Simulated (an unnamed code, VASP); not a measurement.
# ZnS: VASP beside the unnamed code, part 2 of 2

One calculation is typed for both programs; each brings its own data sets. How far apart do they land? The cell is generated by rule, not measured, and may not be a known phase. Of the first pair: The structure shown is the start of the unnamed-code relaxation below; VASP solves that cell, so the two are compared at the walk's first step.

VASP 6.6.1 and the unnamed code.

So far: Set-up; the unnamed code: relaxation, LDA; VASP: single point, LDA, start cell, pair 1.

## (3) VASP: single point, LDA, start cell, pair 1 (continued)

Level of this step: LDA; plane waves and PAW (Zn, S); invented cell (VASP).

Numbers of over 12 decimals in the logs are rounded to 6 here.

OUTCAR, selected parts (step 3):

```text
ion  position               nearest neighbor table
   1  0.000  0.000  0.000-   4 2.30   6 2.43   6 2.43   6 2.43
   2  0.333  0.667  0.333-   5 2.30   4 2.43   4 2.43   4 2.43
   3  0.667  0.333  0.667-   6 2.30   5 2.43   5 2.43   5 2.43
   4  0.000  0.000  0.250-   1 2.30   2 2.43   2 2.43   2 2.43
   5  0.333  0.667  0.583-   2 2.30   3 2.43   3 2.43   3 2.43
   6  0.667  0.333  0.917-   3 2.30   1 2.43   1 2.43   1 2.43

  LATTYP: Found a hexagonal cell.
 ALAT       =     4.0020000000
 C/A-ratio  =     2.2952148926

 Subroutine GETGRP returns: Found  6 space group operations
 (whereof  6 operations were pure point group operations)

The static configuration has the point symmetry C_3v.

 Found     35 irreducible k-points:

   k-points           NKPTS =     35   k-points in BZ     NKDIM =     35   number of bands    NBANDS=     33

   dimension x,y,z NGX =    28 NGY =   28 NGZ =   60
   dimension x,y,z NGXF=    56 NGYF=   56 NGZF=  120

   ENCUT  =  400.0 eV  29.40 Ry    5.42 a.u.   6.53  6.53 14.98*2*pi/ulx,y,z

   NELECT =      54.0000    total number of electrons

 k-points in reciprocal lattice and weights: Automatic mesh
   0.00000000  0.00000000  0.00000000       0.004
   0.12500000 -0.00000000  0.00000000       0.023
   0.25000000 -0.00000000  0.00000000       0.023
   0.37500000 -0.00000000  0.00000000       0.023
   0.50000000 -0.00000000  0.00000000       0.012
   0.12500000  0.12500000  0.00000000       0.023
   0.25000000  0.12500000  0.00000000       0.047
   0.37500000  0.12500000  0.00000000       0.047
   0.25000000  0.25000000  0.00000000       0.023
[...]
0.25000000  0.25000000  0.50000000       0.023
   0.37500000  0.25000000  0.50000000       0.023

 average (electrostatic) potential at core
       1 -37.9922       2 -37.9922       3 -37.9922       4 -89.7237       5 -89.7237
       6 -89.7237

 E-fermi :   2.0799

 k-point     1 :       0.0000    0.0000    0.0000
  band No.  band energies     occupation
    ...
     23       0.4724      2.00000
     24       0.4724      2.00000
     25       1.2135      2.00000
     26       1.2135      2.00000
     27       1.3517      2.00000
     28       2.8081      0.00000
     29       4.0538      0.00000
     30       4.0538      0.00000
     31       7.2760      0.00000
     32       7.2760      0.00000
    ...

 k-point     2 :       0.1250   -0.0000    0.0000
  band No.  band energies     occupation
    ...
     23       0.1571      2.00000
     24       0.2414      2.00000
     25       0.5453      2.00000
     26       1.0403      2.00000
     27       1.2096      2.00000
     28       3.6801      0.00000
     29       4.6522      0.00000
     30       4.6911      0.00000
     31       7.1612      0.00000
     32       7.2677      0.00000
    ...

 k-point     3 :       0.2500   -0.0000    0.0000
  band No.  band energies     occupation
    ...
     23      -0.4171      2.00000
     24      -0.3740      2.00000
     25       0.3788      2.00000
     26       0.6614      2.00000
     27       0.7892      2.00000
     28       4.6389      0.00000
     29       5.0605      0.00000
     30       5.5165      0.00000
     31       6.4320      0.00000
     32       7.3223      0.00000
    ...

  Total       -8.3861584     -8.3861600     -2.8288405      0.0000000      0.0000000      0.0000000
  in kB     -105.4601452   -105.4601655    -35.5740870      0.0000000      0.0000000      0.0000000
  external PRESSURE =     -82.1647992 kB  Pullay stress =       0.0000000 kB

  energy-cutoff  :      400.00
  volume of cell :      127.40
      direct lattice vectors                 reciprocal lattice vectors
     4.002000000  0.000000000  0.000000000     0.249875062  0.144265421  0.000000000
    -2.001000000  3.465834000  0.000000000     0.000000000  0.288530841  0.000000000
     0.000000000  0.000000000  9.185450000     0.000000000  0.000000000  0.108867829

 POSITION                                       TOTAL-FORCE (eV/Angst)
 -----------------------------------------------------------------------------------
      0.00000      0.00000      0.00000        -0.000000      0.000000     -0.271721
     -0.00000      2.31056      3.06182        -0.000000      0.000000     -0.271721
      2.00100      1.15528      6.12363         0.000000      0.000000     -0.271721
      0.00000      0.00000      2.29636         0.000000      0.000000      0.271721
     -0.00000      2.31056      5.35818         0.000000      0.000000      0.271721
      2.00100      1.15528      8.42000         0.000000     -0.000000      0.271721
 -----------------------------------------------------------------------------------
    total drift:                               -0.000004     -0.000016     -0.001030

  FREE ENERGIE OF THE ION-ELECTRON SYSTEM (eV)
  ---------------------------------------------------
  free  energy   TOTEN  =       -24.0331981633 eV

  energy  without entropy=      -24.0331981633  energy(sigma->0) =      -24.03319816

 total charge
# of ion       s       p       d       tot
------------------------------------------
    1        0.519   0.430   9.791  10.739
    2        0.519   0.430   9.791  10.739
    3        0.519   0.430   9.791  10.739
    4        1.319   2.376   0.000   3.695
    5        1.319   2.376   0.000   3.695
    6        1.319   2.376   0.000   3.695
--------------------------------------------------
tot          5.514   8.417  29.372  43.303

[... 3 further parts left out ...]
```

The run ends at a pressure of -8.22 GPa, with forces up to 0.27 eV/Å.

## (4) Differences

Known differences besides the potentials themselves: fixed occupations in the unnamed code, narrow Gaussian smearing in VASP; the cutoff is 420 eV in the unnamed code and 400 eV in VASP; VASP's log shows a relativistic correction to its local exchange, the unnamed code's none. Total energies have different zeros and are not compared.

Forces (eV/Å; atoms numbered as in POSCAR):

```tsv
atom	unnamed code x, y, z	VASP x, y, z
Zn1	0.000, 0.000, -0.268	0.000, 0.000, -0.272
Zn2	0.000, 0.000, -0.268	0.000, 0.000, -0.272
Zn3	0.000, 0.000, -0.268	0.000, 0.000, -0.272
S4	0.000, 0.000, 0.268	0.000, 0.000, 0.272
S5	0.000, 0.000, 0.268	0.000, 0.000, 0.272
S6	0.000, 0.000, 0.268	0.000, 0.000, 0.272
```

The forces differ by 2.4 meV/Å r.m.s., which is 1.5 % of the r.m.s. force of 0.157 eV/Å (both taken over all components).

## (5) the unnamed code: relaxation, LDA

This run makes the geometry at which the two programs are then compared. The cell compared in this pair holds 122.14 Å³, against 127.40 Å³ for the pair before.

The structure compared here is the end of the unnamed-code relaxation.

This is the run of step 2 again, met here at its other cell.

## (6) VASP: single point, LDA, cell relaxed in part, pair 2

The same cell, functional (in two slightly different forms) and mesh now go to VASP, with its own data sets.

INCAR

```
SYSTEM = ZnS
PREC = Accurate
ENCUT = 500
EDIFF = 1E-06
NELM = 120
ISMEAR = 0
SIGMA = 0.01
LREAL = .FALSE.
ALGO = Normal
GGA = PW92
NBANDS = 33
LORBIT = 11
LWAVE = .FALSE.
LCHARG = .FALSE.
ISIF = 2
LASPH = .TRUE.
GGA_COMPAT = .FALSE.
EFERMI = MIDGAP
KPAR = 2
```

POSCAR

```
ZnS
1.0
    4.0020000000      0.0000000000      0.0000000000
   -2.0010000000      3.4658336659      0.0000000000
    0.0000000000      0.0000000000      8.8058824721
Zn S
3 3
Direct
    0.0000000000      0.0000000000      0.9943632509
    0.3333333333      0.6666666667      0.3276965842
    0.6666666667      0.3333333333      0.6610299175
    0.0000000000      0.0000000000      0.2556367491
    0.3333333333      0.6666666667      0.5889700825
    0.6666666667      0.3333333333      0.9223034158
```

KPOINTS

```
Automatic mesh
0
Gamma
8 8 4
0 0 0
```

Potentials, in the order of the species: Zn and S (LDA family, release 64).

The run is started by

```
mpirun -np 2 vasp_std
```

What it wrote:

```text
[banner, memory and clock lines left out]
running    2 mpi-ranks, on    1 nodes
[...]
[... a notice as in an earlier step ...]

 LDA part: xc-table for (Slater(with rela. corr.)+PW92), standard interpolation
 POSCAR, INCAR and KPOINTS ok, starting setup
[...]
entering main loop
       N       E                     dE             d eps       ncg     rms          rms(c)
DAV:   1     0.396228490142E+03    0.39623E+03   -0.25217E+04  2310   0.191E+03
DAV:   2     0.219722911919E+02   -0.37426E+03   -0.36545E+03  2350   0.410E+02
DAV:   3    -0.239010678279E+02   -0.45873E+02   -0.45493E+02  2718   0.139E+02
DAV:   4    -0.254295741866E+02   -0.15285E+01   -0.15248E+01  2733   0.256E+01
[...]
DAV:  11    -0.241286952074E+02   -0.32564E-04   -0.15181E-04  2992   0.885E-02    0.622E-02
DAV:  12    -0.241286886478E+02    0.65596E-05   -0.20789E-05  3208   0.821E-02    0.117E-02
DAV:  13    -0.241286889416E+02   -0.29382E-06   -0.45681E-06  2565   0.124E-02
   1 F= -.24128689E+02 E0= -.24128689E+02  d E =0.000000E+00
```

Hardware: 2 MPI ranks of Intel Xeon Platinum 8488C (Sapphire Rapids), shared host.

Parts of OUTCAR (step 6):

```text
  Total       -7.1410073     -7.1410073      0.1392431      0.0000000      0.0000000      0.0000000
  in kB      -93.6725573    -93.6725573      1.8265290      0.0000000      0.0000000      0.0000000
  external PRESSURE =     -61.8395285 kB  Pullay stress =       0.0000000 kB

 POSITION                                       TOTAL-FORCE (eV/Angst)
 -----------------------------------------------------------------------------------
      0.00000      0.00000      8.75625        -0.000000     -0.000000     -0.005242
     -0.00000      2.31056      2.88566        -0.000000      0.000000     -0.005242
      2.00100      1.15528      5.82095        -0.000000      0.000000     -0.005242
      0.00000      0.00000      2.25111        -0.000000     -0.000000      0.005242
     -0.00000      2.31056      5.18640         0.000000      0.000000      0.005242
      2.00100      1.15528      8.12170         0.000000      0.000000      0.005242
 -----------------------------------------------------------------------------------
    total drift:                               -0.000001     -0.000001     -0.000345

  FREE ENERGIE OF THE ION-ELECTRON SYSTEM (eV)
  ---------------------------------------------------
  free  energy   TOTEN  =       -24.1286889416 eV

  energy  without entropy=      -24.1286889416  energy(sigma->0) =      -24.12868894

[... 1 part as in an earlier step ...]

[... 2 further parts left out ...]
[key lines of the parts left out:]
E-fermi :   2.5603
```

The run ends at a pressure of -6.18 GPa, with forces up to 0.0052 eV/Å.

## (7) Differences

What differs besides the data sets and the points named for the pairs above, as far as they apply: the cutoff is 420 eV in the unnamed code and 500 eV in VASP; the unnamed code's pressure holds a Pulay correction, VASP's none. Total energies have different zeros and are not compared.

Both answers:

```tsv
quantity	unnamed code	VASP	difference
pressure (GPa)	-6.35	-6.18	-0.17
gap on the k mesh (eV)	1.364	1.389	-0.025
```

The largest component of a force difference here is 5 meV/Å. A gap on the mesh is an upper bound, since the band edges may lie between its points.

## (8) Outcome

```json
{"r.m.s. force difference (single point, LDA, start cell, pair 1)": "2.4 meV/Å", "difference in gap on the k mesh (single point, LDA, cell relaxed in part, pair 2)": "-0.025 eV"}
```

**Reading.** The difference in gap on the k mesh is -0.025 eV (single point, LDA, cell relaxed in part, pair 2), within the 0.08 eV picked in this series as the mark of a large difference. Such differences can come from data sets, numerical settings and the points named under the comparisons, not from the functional's error against experiment.

[Lines on the potential files, build, host, timing and source positions are cut from VASP's logs without a mark.]

[Logs are printed without paths, hosts, clocks, repeated set-up lines and the standing remarks that a program may print on its own settings, such as how far it seeks lower states.]

[Hosts, paths, dates, database ids (printed as entryN), source tags and the programs' standing remarks are cut or masked in the printed files.]

[VASP runs that did not converge can be left out without a line of their own.]
